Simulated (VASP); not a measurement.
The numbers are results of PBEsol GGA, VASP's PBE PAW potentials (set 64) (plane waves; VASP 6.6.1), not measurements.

A VASP calculation is set up with these files.

**POSCAR**
```
SiS2
1
   -2.8746900000     4.9104500000     2.7743550000
    2.8746900000    -4.9104500000     2.7743550000
    2.8746900000     4.9104500000    -2.7743550000
Si S
2 4
Direct
  0.7424840000   0.7461110000   0.0062830000
  0.2581060000   0.2551670000   0.0145810000
  0.8654170000   0.7734390000   0.6598790000
  0.1263430000   0.2106630000   0.3195040000
  0.6216950000   0.3116580000   0.9192810000
  0.3859560000   0.7029620000   0.0804730000
```

**KPOINTS**
```
K-points
0
gamma
  4 4 4
```

### INCAR
```
! general
SYSTEM  =  SiS2
PREC    =  Accurate
ENCUT   =  300
LREAL   =  .False.
LASPH   =  .True.   ! aspherical one-centre terms

! electronic loop
EDIFF   =  1E-6
NELM    =  100   ! most electronic steps
ALGO    =  Normal   ! blocked Davidson

! smearing
ISMEAR  =  0
SIGMA   =  0.01

! functional
GGA     =  PS   ! PBEsol

! ions
IBRION  =  2
NSW     =  50
ISIF    =  2
EDIFFG  =  -0.1   ! ionic stop

! output
LWAVE   =  .False.
LCHARG  =  .False.
```

POTCAR, in this order: Si S (PBE.64 set). Program: vasp_std.

The resulting files:

**OSZICAR**
```
       N       E                     dE             d eps       ncg     rms          rms(c)
DAV:   1     0.127576850558E+03    0.12758E+03   -0.96742E+03  1440   0.856E+02
DAV:   2    -0.233640877265E+02   -0.15094E+03   -0.14572E+03  2080   0.187E+02
DAV:   3    -0.333553316950E+02   -0.99912E+01   -0.99316E+01  1728   0.566E+01
DAV:   4    -0.335891861141E+02   -0.23385E+00   -0.23318E+00  1940   0.973E+00
DAV:   5    -0.335946533264E+02   -0.54672E-02   -0.54640E-02  1700   0.142E+00    0.178E+01
DAV:   6    -0.327143427975E+02    0.88031E+00   -0.14140E+00  1700   0.587E+00    0.101E+01
DAV:   7    -0.325716676141E+02    0.14268E+00   -0.10560E+00  1632   0.509E+00    0.267E+00
DAV:   8    -0.325673146436E+02    0.43530E-02   -0.11021E-01  1692   0.194E+00    0.104E+00
DAV:   9    -0.325671459806E+02    0.16866E-03   -0.52726E-03  1712   0.447E-01    0.392E-01
DAV:  10    -0.325671380807E+02    0.78999E-05   -0.22114E-03  1676   0.256E-01    0.503E-02
DAV:  11    -0.325671565585E+02   -0.18478E-04   -0.14722E-04  1716   0.793E-02    0.547E-02
DAV:  12    -0.325671700644E+02   -0.13506E-04   -0.21879E-05  1856   0.263E-02    0.237E-02
DAV:  13    -0.325671846701E+02   -0.14606E-04   -0.15171E-05  1676   0.243E-02    0.907E-03
DAV:  14    -0.325671850601E+02   -0.39005E-06   -0.49970E-07  1144   0.476E-03
   1 F= -.32567185E+02 E0= -.32567185E+02  d E =-.325672E+02
       N       E                     dE             d eps       ncg     rms          rms(c)
DAV:   1    -0.326632342121E+02   -0.96050E-01   -0.41066E+01  1508   0.347E+01    0.106E+01
DAV:   2    -0.328993480538E+02   -0.23611E+00   -0.28552E+00  1720   0.101E+01    0.178E+00
DAV:   3    -0.328781901238E+02    0.21158E-01   -0.83933E-02  1696   0.195E+00    0.143E+00
DAV:   4    -0.328693538312E+02    0.88363E-02   -0.39147E-02  1720   0.116E+00    0.500E-01
DAV:   5    -0.328696175532E+02   -0.26372E-03   -0.58253E-03  1716   0.485E-01    0.436E-01
DAV:   6    -0.328696931687E+02   -0.75616E-04   -0.52876E-04  2216   0.135E-01    0.327E-01
DAV:   7    -0.328696693801E+02    0.23789E-04   -0.37954E-04  1712   0.114E-01    0.165E-01
DAV:   8    -0.328696872880E+02   -0.17908E-04   -0.75316E-05  1728   0.501E-02    0.363E-02
DAV:   9    -0.328696888291E+02   -0.15411E-05   -0.24361E-06  1144   0.116E-02    0.275E-02
DAV:  10    -0.328696911219E+02   -0.22928E-05   -0.65476E-06  1720   0.140E-02    0.907E-03
DAV:  11    -0.328696909418E+02    0.18006E-06   -0.96129E-07  1104   0.686E-03
   2 F= -.32869691E+02 E0= -.32869691E+02  d E =-.302506E+00
       N       E                     dE             d eps       ncg     rms          rms(c)
DAV:   1    -0.329226699765E+02   -0.52979E-01   -0.36778E+00  1628   0.106E+01    0.241E+00
DAV:   2    -0.329438804396E+02   -0.21210E-01   -0.25793E-01  1712   0.309E+00    0.431E-01
DAV:   3    -0.329416166494E+02    0.22638E-02   -0.71717E-03  1716   0.583E-01    0.242E-01
DAV:   4    -0.329409313948E+02    0.68525E-03   -0.36885E-03  1712   0.351E-01    0.843E-02
DAV:   5    -0.329409492953E+02   -0.17900E-04   -0.46645E-04  1712   0.143E-01    0.157E-01
DAV:   6    -0.329409627999E+02   -0.13505E-04   -0.60112E-05  2156   0.469E-02    0.946E-02
DAV:   7    -0.329409545849E+02    0.82150E-05   -0.65573E-05  1692   0.478E-02    0.484E-02
DAV:   8    -0.329409564225E+02   -0.18377E-05   -0.10630E-05  1720   0.186E-02    0.982E-03
DAV:   9    -0.329409562584E+02    0.16412E-06   -0.48381E-07  1084   0.514E-03
   3 F= -.32940956E+02 E0= -.32940956E+02  d E =-.373771E+00
       N       E                     dE             d eps       ncg     rms          rms(c)
DAV:   1    -0.329634164455E+02   -0.22460E-01   -0.25774E+00  1484   0.847E+00    0.167E+00
DAV:   2    -0.329758464597E+02   -0.12430E-01   -0.15083E-01  1724   0.231E+00    0.398E-01
DAV:   3    -0.329748579256E+02    0.98853E-03   -0.36901E-03  1752   0.418E-01    0.274E-01
DAV:   4    -0.329744921493E+02    0.36578E-03   -0.21758E-03  1720   0.267E-01    0.116E-01
DAV:   5    -0.329745135093E+02   -0.21360E-04   -0.37749E-04  1676   0.122E-01    0.507E-02
DAV:   6    -0.329745162407E+02   -0.27315E-05   -0.24083E-05  1744   0.325E-02    0.264E-02
DAV:   7    -0.329745162865E+02   -0.45775E-07   -0.79723E-06  1680   0.176E-02
   4 F= -.32974516E+02 E0= -.32974516E+02  d E =-.335600E-01
       N       E                     dE             d eps       ncg     rms          rms(c)
DAV:   1    -0.329749754427E+02   -0.45920E-03   -0.77017E-02  1484   0.147E+00    0.269E-01
DAV:   2    -0.329753496977E+02   -0.37426E-03   -0.45374E-03  1724   0.400E-01    0.646E-02
DAV:   3    -0.329753189468E+02    0.30751E-04   -0.11253E-04  1748   0.732E-02    0.438E-02
DAV:   4    -0.329753089120E+02    0.10035E-04   -0.67050E-05  1720   0.468E-02    0.179E-02
DAV:   5    -0.329753095904E+02   -0.67839E-06   -0.11574E-05  1680   0.213E-02    0.914E-03
DAV:   6    -0.329753099407E+02   -0.35029E-06   -0.77392E-07  1104   0.632E-03
   5 F= -.32975310E+02 E0= -.32975310E+02  d E =-.343537E-01
       N       E                     dE             d eps       ncg     rms          rms(c)
DAV:   1    -0.329764667189E+02   -0.11571E-02   -0.13294E-01  1648   0.208E+00    0.482E-01
DAV:   2    -0.329771791120E+02   -0.71239E-03   -0.95332E-03  1720   0.591E-01    0.989E-02
DAV:   3    -0.329771145088E+02    0.64603E-04   -0.31170E-04  1768   0.117E-01    0.690E-02
DAV:   4    -0.329770881087E+02    0.26400E-04   -0.10769E-04  1720   0.605E-02    0.290E-02
DAV:   5    -0.329770881394E+02   -0.30616E-07   -0.14304E-05  1704   0.255E-02    0.240E-02
DAV:   6    -0.329770886464E+02   -0.50707E-06   -0.24292E-06  1224   0.104E-02
   6 F= -.32977089E+02 E0= -.32977089E+02  d E =-.177871E-02
       N       E                     dE             d eps       ncg     rms          rms(c)
DAV:   1    -0.329771339571E+02   -0.45818E-04   -0.29564E-03  1600   0.310E-01    0.697E-02
DAV:   2    -0.329771483323E+02   -0.14375E-04   -0.20589E-04  1720   0.875E-02    0.151E-02
DAV:   3    -0.329771469783E+02    0.13540E-05   -0.77574E-06  1712   0.182E-02    0.100E-02
DAV:   4    -0.329771463709E+02    0.60742E-06   -0.17834E-06  1096   0.848E-03
   7 F= -.32977146E+02 E0= -.32977146E+02  d E =-.183643E-02
```

OUTCAR:
```
------------------------ aborting loop because EDIFF is reached ----------------------------------------
  FORCE on cell =-STRESS in cart. coord.  units (eV):
  Direction    XX          YY          ZZ          XY          YZ          ZX
  --------------------------------------------------------------------------------------
  Total       -0.2372566     -0.3799199     -0.4959792     -0.0935676     -0.1020484      0.0632291
  in kB       -2.4265795     -3.8856908     -5.0727059     -0.9569778     -1.0437167      0.6466855
  external PRESSURE =      -3.7949921 kB  Pullay stress =       0.0000000 kB
  volume of cell :      156.65
      direct lattice vectors                 reciprocal lattice vectors
    -2.874690000  4.910450000  2.774355000     0.000000000  0.101823662  0.180222070
     2.874690000 -4.910450000  2.774355000     0.173931798  0.000000000  0.180222070
     2.874690000  4.910450000 -2.774355000     0.173931798  0.101823662  0.000000000
 POSITION                                       TOTAL-FORCE (eV/Angst)
 -----------------------------------------------------------------------------------
      0.01585     -0.00237      4.16260        -0.095329     -0.013445      0.006216
      2.86325      4.91011     -1.38776         0.007930      0.003795     -0.016970
      1.70823      3.76882      2.76608         0.042999      0.033689      0.023157
      1.15759      1.14634      0.00644         0.032917     -0.012285      0.005692
      1.72945      6.06288      0.01146        -0.037629      0.012802     -0.046023
      1.14970     -1.15443      2.76424         0.049112     -0.024555      0.027927
 -----------------------------------------------------------------------------------
    total drift:                                0.000586     -0.000078     -0.000428
  FREE ENERGIE OF THE ION-ELECTRON SYSTEM (eV)
  ---------------------------------------------------
  free  energy   TOTEN  =       -32.9771463709 eV

  energy  without entropy=      -32.9771463709  energy(sigma->0) =      -32.97714637

 reached required accuracy - stopping structural energy minimisation
```
(Selected blocks of OUTCAR.)

File CONTCAR:
```
SiS2
   1.00000000000000
    -2.8746900000000002    4.9104500000000000    2.7743549999999999
     2.8746900000000002   -4.9104500000000000    2.7743549999999999
     2.8746900000000002    4.9104500000000000   -2.7743549999999999
  Si              S
     2     4
Direct
     0.7499517477788327    0.7529490286232748    0.0025150319495871
     0.2498609944270359    0.2479054038136357    0.9979761843009924
     0.8822636913781681    0.7956233026162854    0.6808706661959983
     0.1178852893288254    0.2025028206713601    0.3180663712141952
     0.6194096793858432    0.3028717326251796    0.9181512510344337
     0.3806295977012922    0.6981477116502645    0.0824214953047906
```

OUTCAR:
```
 val. band max:        1.5951402395   @ k =  -0.2500   0.2500   0.2500

 cond. band min:       4.4864654569   @ k =  -0.2500   0.5000   0.5000


 Fermi energy:         1.6966155511

 k-point     1 :       0.0000    0.0000    0.0000
  band No.  band energies     occupation
      1     -12.9191      2.00000
      2     -10.8389      2.00000
      3     -10.2752      2.00000
      4     -10.1904      2.00000
      5      -5.9182      2.00000
      6      -4.2934      2.00000
      7      -3.1678      2.00000
      8      -2.3062      2.00000
      9      -2.1011      2.00000
     10      -1.1902      2.00000
     11      -1.1602      2.00000
     12      -0.2522      2.00000
     13       0.0011      2.00000
     14       0.7444      2.00000
     15       0.8389      2.00000
     16       1.2063      2.00000
     17       5.1987      0.00000
     18       5.4715      0.00000
     19       5.6644      0.00000
     20       6.9628      0.00000

 k-point     2 :       0.2500    0.0000    0.0000
  band No.  band energies     occupation
      1     -12.6891      2.00000
      2     -11.2597      2.00000
      3     -10.2931      2.00000
      4     -10.2333      2.00000
      5      -5.4020      2.00000
      6      -4.2173      2.00000
      7      -2.9266      2.00000
      8      -2.6182      2.00000
      9      -2.5042      2.00000
     10      -0.9303      2.00000
     11      -0.6316      2.00000
     12      -0.4939      2.00000
     13      -0.0222      2.00000
     14       0.6855      2.00000
     15       0.7366      2.00000
     16       0.9354      2.00000
     17       5.1208      0.00000
     18       5.7158      0.00000
     19       6.0919      0.00000
     20       6.6220      0.00000

 k-point     3 :       0.0000    0.2500   -0.2500
  band No.  band energies     occupation
      1     -12.6894      2.00000
      2     -11.2605      2.00000
      3     -10.2917      2.00000
      4     -10.2322      2.00000
      5      -5.4015      2.00000
...
```

The structure comes from a computed database's SiS2 entry; how it stands against other phases isn't given here. In the starting cell atoms are displaced from their ideal sites. This run relaxes the ions in a fixed cell. The run is one of a series of settings (EDIFFG = -0.1, IBRION = 2, NSW = 50 against the base run), some of them coarse on purpose.
